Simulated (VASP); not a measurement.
Computed with r2SCAN meta-GGA, VASP's PBE PAW potentials (set 64) (plane waves; VASP).

The input files of a VASP run:

POSCAR:
```
Yb
1
   -0.0000000000     2.6918013882     2.6918013882
    2.6918013882    -0.0000000000     2.6918013882
    2.6918013882     2.6918013882     0.0000000000
Yb
1
Direct
  0.0000000000   1.0000000000   1.0000000000
```

File KPOINTS:
```
Automatic mesh
0
Gamma
11 11 11
0 0 0
```

**INCAR**
```
SYSTEM  =  Yb
PREC  =  Accurate; ENCUT  =  400; LREAL  =  .FALSE.
LASPH  =  .TRUE.
EDIFF  =  1E-8; NELM  =  100; ALGO  =  Normal
LMAXMIX  =  6; LMIXTAU  =  .TRUE.
ISMEAR  =  1; SIGMA  =  0.1
METAGGA  =  R2SCAN
IBRION  =  1; NSW  =  30; ISIF  =  2
EDIFFG  =  -0.001
LWAVE  =  .FALSE.; LCHARG  =  .FALSE.
```

POTCAR, in this order: Yb_2 (PBE.64 set). Program: vasp_std.

The filled, non-magnetic 4f shell of divalent Yb is frozen in the core of the potential, so the 4f levels are missing from the bands.

Problem. Estimate the energy per atom (σ→0), band gap (on the k-mesh).

Solution. 
The energy per atom (σ→0) comes out as -33.458 eV/atom. The band gap (on the k-mesh) is none (metal, semimetal or under 0.01 eV).

File OSZICAR:
```
...
DAV:  23    -0.334585889439E+02   -0.34818E-06   -0.28486E-08  1160   0.932E-04    0.723E-04
DAV:  24    -0.334585882895E+02    0.65443E-06   -0.14917E-08   912   0.151E-03    0.137E-04
DAV:  25    -0.334585886852E+02   -0.39567E-06   -0.38003E-09   496   0.600E-04    0.661E-05
DAV:  26    -0.334585885546E+02    0.13057E-06   -0.23292E-09   448   0.236E-04    0.326E-05
DAV:  27    -0.334585886389E+02   -0.84343E-07   -0.39832E-10   448   0.120E-04    0.119E-05
DAV:  28    -0.334585886140E+02    0.24937E-07   -0.25787E-11   448   0.644E-05    0.916E-06
DAV:  29    -0.334585886235E+02   -0.95363E-08   -0.60438E-12   448   0.258E-05
   1 F= -.33458589E+02 E0= -.33458391E+02  d E =-.334586E+02
```

The compound is Yb in the fcc structure. It was relaxed first, which changed the volume by -5 %. The start is the result of an earlier pass.
